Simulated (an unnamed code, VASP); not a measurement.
## Cross-check of Pt (110) between VASP and the unnamed code

One calculation is typed for both programs; each brings its own data sets. How far apart do they land? Of the first pair: The structure shown is the start of the unnamed-code relaxation below; VASP solves that cell, so the two are compared at the walk's first step.

Program: the unnamed code. Level of theory: plane waves, with VASP 6.6.1 beside it; PBE. Results are calculated unless marked as measured.

**1. Set-up**

The cell holds 2 atoms: 2 Pt. Its edges and angles: a = 3.920 Å, b = 2.772 Å, c = 15.386 Å, α = 90.0°, β = 90.0°, γ = 90.0°. Vacuum lies along c.

**2. The unnamed code: relaxation, PBE**

The unnamed code runs on its default PAW (the set named soft_2) files.

The two programs are compared at the cell with which this relaxation starts, whose forces are those of its first step.

File input.yaml:

```yaml
crystal:
  lattice:
    - [3.92, 0.0, 0.0]
    - [0.0, 2.7718585823, 0.0]
    - [0.0, 0.0, 15.3859292911]
  atoms:
    - { symbol: Pt, position: [0.5, 0.5, 0.4549611445] }
    - { symbol: Pt, position: [0.0, 0.0, 0.5450388555] }
kpoints:
  mp_grid: { grid: [8, 11, 1] }
hamiltonian:
  xc: pbe
scf:
  occupations: { method: fermi_dirac, width: 0.1 }
efield:
  axis: 3
  dipole_correction: true
  ramp_width: 0.05
relax:
  f_tol: 0.02
  max_steps: 60
  constraints: [{ sites: [0] }]
output:
  write_potential: true
  write_density: true
  volumetric_format: npy
```

Started as:

```bash
$ dft run input.yaml --threads 4 --pin off --max-ram 8192MiB --backend cpu --events-out ev --progress --plain --runs-dir out
```

Numbers of over 12 decimals in the logs are rounded to 6 here.

Log:

```text
Engine: dft, x86_64-unknown-linux-gnu
Pseudopotentials: kind: paw
Pseudopotential: Pt, paw, valence charge 18, recommended cutoff 420 eV (normal), Pt.paw
Functional definition: PBE
  parameter kappa = 0.804
  parameter beta = 0.066725
  exchange = pbe_x(kappa = kappa, mu = beta*pi^2/3)
  correlation = pbe_c(beta = beta)
Crystal: 2 atoms, lattice volume = 167.179 Å³
Basis set: ecut = 420 eV, 3255 PW (Γ), exchange–correlation on 54×40×216 points (8 copies of the dense FFT grid, shifted against one another)
Bands: 22, of which v1, the nominal top of the filled ones, is band 18 counted from 1 (17 counted from 0)
Symmetry: 4 space group operations
k-points: 30 of 88
Non-local potential: Pt, projectors of the file, l = 0: 3, l = 1: 2, l = 2: 2, l = 3: 1
PAW form: soft (Blöchl's): semilocal exchange-correlation on the pseudo side does not see the compensation charge
PAW one-centre angular grid: Pt, 590 points (default); XC on 64 Gauss nodes
Initial density: superposition of atomic densities (neutral atoms: chi_scale 0, normalization atom), corrected by the library's trained network
Initial wavefunctions: pseudopotential atomic-orbital guess
Functional: x = pbe(κ = 0.804, μ = 0.219515), c = pbe(β = 0.066725)
SCF iter   1: F=—  HF=-25043.552241 eV  |F-HF|=—  |Δ(HF+E_count)|=         —  Δρ=4.18e-3  dr2=1.60e-2  ethr=1.77e-3  p=0.000 e·Å  D=1.28e-13 V/Å  ΔV_dip=-0.00 eV  dr2_dipole=4.06e-10  V_vac-E_F(+/−)=5.44/5.44 eV  ⟨swp⟩=5.9  Hψ=2968  notcnv=0
efield: sawtooth ramp at fractional position 0.9750 (placed from the atoms, in the widest stretch of the axis that holds none; the zero of the levels goes with the place), width 0.0500; the density the first Hamiltonian is built on has a dipole p = 0.000 e·Å; the dipole correction subtracts the counter field D = 1.28e-13 V/Å, which shifts the + side's vacuum level by -0.00 eV against the − side's; the planar-averaged density in the ramp window peaks in size at 1.1e-4 e/Å³
preconditioner: auto → LDOS  [metal: Δε(μ)=0.040 eV  Ē_g=5.794 eV  σ=0.100 eV  W_gap=0.10  n_scr=24 (ndim 8)  ℏωp=12.8 eV  f_vac=0.682  D(μ)=5.08/eV (n_scr^D=34)  β→1.0]
SCF iter   2: F=—  HF=-25043.558104 eV  |F-HF|=—  |Δ(HF+E_count)|=   5.86e-3  Δρ=1.60e-3  dr2=4.46e-3  ethr=4.45e-5  p=0.000 e·Å  D=3.70e-5 V/Å  ΔV_dip=-0.00 eV  dr2_dipole=9.74e-8  V_vac-E_F(+/−)=5.31/5.31 eV  ⟨swp⟩=2.9  Hψ=1740  notcnv=0
SCF iter   3: F=—  HF=-25043.557380 eV  |F-HF|=—  |Δ(HF+E_count)|=   7.24e-4  Δρ=5.08e-4  dr2=8.96e-4  ethr=1.24e-5  p=-0.000 e·Å  D=-2.29e-5 V/Å  ΔV_dip=0.00 eV  dr2_dipole=4.68e-8  V_vac-E_F(+/−)=5.33/5.32 eV  ⟨swp⟩=2.0  Hψ=1020  notcnv=0
SCF iter   4: F=—  HF=-25043.557198 eV  |F-HF|=—  |Δ(HF+E_count)|=   1.82e-4  Δρ=2.03e-4  dr2=5.70e-5  ethr=2.49e-6  p=0.000 e·Å  D=4.84e-6 V/Å  ΔV_dip=-0.00 eV  dr2_dipole=1.67e-9  V_vac-E_F(+/−)=5.31/5.31 eV  ⟨swp⟩=2.0  Hψ=964  notcnv=0
iter 5 did not close the SCF: its close was put off for the readings that it lacked (scf_convergence_deferred on its scf_iter line)
SCF iter   5: F=-25043.557191 eV  HF=-25043.557193 eV  |F-HF|=1.54e-6  |Δ(HF+E_count)|=   5.60e-6  Δρ=3.22e-5  dr2=5.28e-6  ethr=1.58e-7  p=-0.000 e·Å  D=-1.36e-6 V/Å  ΔV_dip=0.00 eV  dr2_dipole=6.28e-10  V_vac-E_F(+/−)=5.30/5.30 eV  ⟨swp⟩=2.2  Hψ=989  notcnv=0
SCF iter   6: F=-25043.557194 eV  HF=-25043.557194 eV  |F-HF|=2.08e-7  |Δ(HF+E_count)|=   8.13e-7  Δρ=7.90e-6  dr2=1.45e-7  ethr=1.47e-8  p=0.000 e·Å  D=8.21e-7 V/Å  ΔV_dip=-0.00 eV  dr2_dipole=5.81e-12  V_vac-E_F(+/−)=5.29/5.29 eV  ⟨swp⟩=9.1  Hψ=5501  notcnv=0
SCF 1 converged in 6 iterations: F = -25043.557194 eV  dr2 = 1.45e-7
  greatest PAW one-centre occupation: 1.000 electrons in one spin orbital (limit 2), on the Pt atom at site 1 (counted from 0), in its partial waves of l = 0
relax step   1: F+E_penalty+E_count = -25043.55719371 eV  Δ(F+E_penalty+E_count) = +0.000e0 eV  max|allowed force component| = 1.904e0 eV/Å  Δτ_max = 0.0000 Å  (6 SCF iters, dr2 threshold 1.00e-5 eV, accepted)
[...]
relax step   5: F+E_penalty+E_count = -25044.30695599 eV  Δ(F+E_penalty+E_count) = -3.385e-3 eV  max|allowed force component| = 7.988e-2 eV/Å  Δτ_max = 0.0461 Å  (7 SCF iters, dr2 threshold 3.08e-6 eV, accepted)
[...]
relax step   6: F+E_penalty+E_count = -25044.30742510 eV  Δ(F+E_penalty+E_count) = -4.691e-4 eV  max|allowed force component| = 1.129e-3 eV/Å  Δτ_max = 0.0116 Å  (7 SCF iters, accepted)
NSCF: frozen V_eff on 30 k-points
the band table was solved once a step of the walk had ended and its energy, with any forces and stress, was formed, with the checks that follow a solve (4086 applications of the Hamiltonian). They found nothing against the state; the energy, forces and stress were not computed again (output.eigenvalues in the input reference)
WARN: The output density's exchange-correlation potential varies sharply where the density is thin. Do not read a vacuum level from v_tot or v_xc, or from such a field of the output density. On a cell that repeats whose density bears no net charge and no dipole along the vacuum's axis use v_es (v_loc + v_h of the components); under efield.dipole_correction with no amplitude use v_es + v_field, which holds any externa [...]
SCF converged after 7 iterations
Free energy (F): -25044.307425 eV
Harris-Foulkes:  -25044.307425 eV  (|F-HF|=1.20e-8)
Internal energy: -25044.223783 eV  (E = F + TS)
E sigma→0 (E₀):  -25044.265604 eV
Entropy (-TS):   -0.083643 eV (-41.821 meV/atom)
Fermi energy:    -0.187982 eV
Dipole field:    D = -0.000020 V/Å  (p = -0.000018 e·Å, saw-weighted, corrected)
Work function:   Φ+ = 5.3549 eV   Φ− = 5.3546 eV
Levels:          The Fermi level and band energies are counted from a zero that moves with the ramp; work functions are not
--- Per-component energies (eV) ---
  E_band       = -1091.491508
  E_kinetic    = 1276.142581
  E_local      = -24062.434702  (includes V_loc(G=0)·N_el)
  E_nonlocal   = 400.727396
  E_hartree    = 11238.707832
  E_xc         = -522.208343
  E_vxc        = -603.549747  (∫ρ·V_xc dr)
  E_paw        = -18909.213544  (= ΣΔE_a)
  E_vpaw       = -579.791066  (= ΣTr[D̂ρ^β])
  E_aug_tail   = 0.000408  (compensation charges beyond the density's cutoff)
  E_efield     = 0.000000  (sawtooth field / dipole correction)
  E_vefield    = -0.000220  (∫n·V_field dr)
  E_ewald      = 5534.054589
  E_smearing   = -0.083643  (= −TS)
  E_closure    = 0.000000  (closes the sum)
  Σ components = -25044.307425   (vs F -25044.307425, Δ=0.00e0)
--- Forces (eV/Å), atoms counted from 1 ---
  atom   1  Pt     0.00000000    -0.00000000    -0.00108563
  atom   2  Pt     0.00000000     0.00000000     0.00112945
  max |Σ_I F_I| component: 4.38e-5 eV/Å
--- Band table (eV; the first three rows and the last of 30) ---
  k-point 0: bands = [... 14 lower, -2.4661, -2.0755, -1.4976, -1.2215, 0.3480, 1.0268, 4.5999, 5.0401]
  k-point 1: bands = [... 14 lower, -2.5974, -2.3569, -1.3614, -1.2167, 0.7634, 0.7705, 4.7502, 5.7041]
  k-point 2: bands = [... 14 lower, -2.4497, -2.1998, -1.4573, -0.8039, 0.3709, 1.6773, 5.1984, 6.2113]
  k-point 29: bands = [... 14 lower, -1.8801, -1.8800, -0.2019, -0.2019, 2.3738, 2.3738, 6.3185, 6.3185]
--- Relaxed structure (6 steps of the walk, 6 accepted, 0 SCFs on fresh bases) ---
  F+E_penalty+E_count = -25044.30742510 eV   max|allowed force component| = 1.129e-3 eV/Å
  atoms:
    - { symbol: Pt, position: [0.5, 0.500000, 0.4549611445] }
    - { symbol: Pt, position: [0.0, -1.2406921730281161e-17, 0.504774] }
```

Elapsed: 12 s, on 4 threads of Intel Xeon Platinum 8488C (Sapphire Rapids), shared host; peak memory 0.48 GiB.

**3. VASP: single point, PBE, start cell, pair 1**

The same cell, functional, mesh and smearing now go to VASP, with its own data sets.

Lines of VASP's logs that name or quote its potential files are left out.

File INCAR:

```
SYSTEM = Pt
PREC = Accurate
ENCUT = 400
EDIFF = 1E-06
NELM = 120
ISMEAR = -1
SIGMA = 0.1
LREAL = .FALSE.
ALGO = Normal
GGA = PE
NBANDS = 16
LASPH = .TRUE.
LORBIT = 11
LWAVE = .FALSE.
LCHARG = .FALSE.
ISIF = 2
LDIPOL = .TRUE.
IDIPOL = 3
DIPOL = 0.5 0.5 0.5
LVHAR = .TRUE.
GGA_COMPAT = .FALSE.
NELMDL = -8
```

File POSCAR:

```
Pt
1.0
    3.9200000000      0.0000000000      0.0000000000
    0.0000000000      2.7718585823      0.0000000000
    0.0000000000      0.0000000000     15.3859292911
Pt
2
Direct
    0.5000000000      0.4999998950      0.4549611445
    0.0000000000      0.9999998950      0.5450388365
```

File KPOINTS:

```
Automatic mesh
0
Gamma
8 11 1
0 0 0
```

The projector-augmented-wave data sets are Pt (PBE family, release 64).

Started as:

```bash
$ mpirun -np 1 vasp_std
```

Log:

```text
[banner, memory and clock lines left out]
running    1 mpi-ranks, on    1 nodes
 distrk:  each k-point on    1 cores,    1 groups
 distr:  one band on    1 cores,    1 groups

 POSCAR found type information on POSCAR Pt
 POSCAR found :  1 types and       2 ions
 LDA part: xc-table for (Slater+PW92), standard interpolation
 POSCAR, INCAR and KPOINTS ok, starting setup
 FFT: planning ... GRIDC
 FFT: planning ... GRID_SOFT
 FFT: planning ... GRID
 WAVECAR not read
 entering main loop
       N       E                     dE             d eps       ncg     rms          rms(c)
DAV:   1     0.109293030148E+03    0.10929E+03   -0.63885E+03   960   0.777E+02
DAV:   2    -0.514528963853E+01   -0.11444E+03   -0.10408E+03  1384   0.161E+02
DAV:   3    -0.102354693809E+02   -0.50902E+01   -0.49778E+01  1056   0.410E+01
DAV:   4    -0.102893233083E+02   -0.53854E-01   -0.53824E-01  1272   0.447E+00
DAV:   5    -0.102901600759E+02   -0.83677E-03   -0.83673E-03  1192   0.487E-01
DAV:   6    -0.102901836622E+02   -0.23586E-04   -0.23586E-04  1384   0.724E-02
DAV:   7    -0.102901843456E+02   -0.68349E-06   -0.68356E-06  1096   0.910E-03
DAV:   8    -0.102901843657E+02   -0.20069E-07   -0.20049E-07   656   0.183E-03    0.903E+00
DAV:   9    -0.977803973055E+01    0.51214E+00   -0.15713E+00  1064   0.879E+00    0.526E+00
DAV:  10    -0.973336103170E+01    0.44679E-01   -0.15199E-01  1024   0.210E+00    0.192E+00
DAV:  11    -0.973052263813E+01    0.28384E-02   -0.47668E-03  1256   0.495E-01    0.267E-01
DAV:  12    -0.972984983694E+01    0.67280E-03   -0.20465E-03  1144   0.257E-01    0.460E-02
DAV:  13    -0.972976938514E+01    0.80452E-04   -0.98651E-05  1136   0.675E-02    0.190E-02
DAV:  14    -0.972973591212E+01    0.33473E-04   -0.44149E-05  1120   0.325E-02    0.108E-02
DAV:  15    -0.972974379189E+01   -0.78798E-05   -0.19957E-05  1104   0.227E-02    0.582E-03
DAV:  16    -0.972978753798E+01   -0.43746E-04   -0.11799E-05  1000   0.143E-02    0.356E-03
DAV:  17    -0.972981400849E+01   -0.26471E-04   -0.38791E-06  1064   0.901E-03    0.213E-03
DAV:  18    -0.972986115086E+01   -0.47142E-04   -0.44279E-06  1008   0.684E-03    0.108E-03
DAV:  19    -0.972987829916E+01   -0.17148E-04   -0.63811E-07   840   0.239E-03    0.492E-04
DAV:  20    -0.972989012193E+01   -0.11823E-04   -0.68754E-07   824   0.227E-03    0.197E-04
DAV:  21    -0.972989222586E+01   -0.21039E-05   -0.87657E-08   832   0.795E-04    0.649E-05
DAV:  22    -0.972989244645E+01   -0.22059E-06   -0.82288E-09   784   0.301E-04
   1 F= -.97298924E+01 E0= -.96476847E+01  d E =-.164416E+00
```

(Part 1 of 2 ends here.)

[Lines on the potential files, build, host, timing and source positions are cut from VASP's logs without a mark.]

[Logs are printed without paths, hosts, clocks, repeated set-up lines and the standing remarks that a program may print on its own settings, such as how far it seeks lower states.]

[Hosts, paths, dates, database ids (printed as entryN), source tags and the programs' standing remarks are cut or masked in the printed files.]

[VASP runs that did not converge can be left out without a line of their own.]
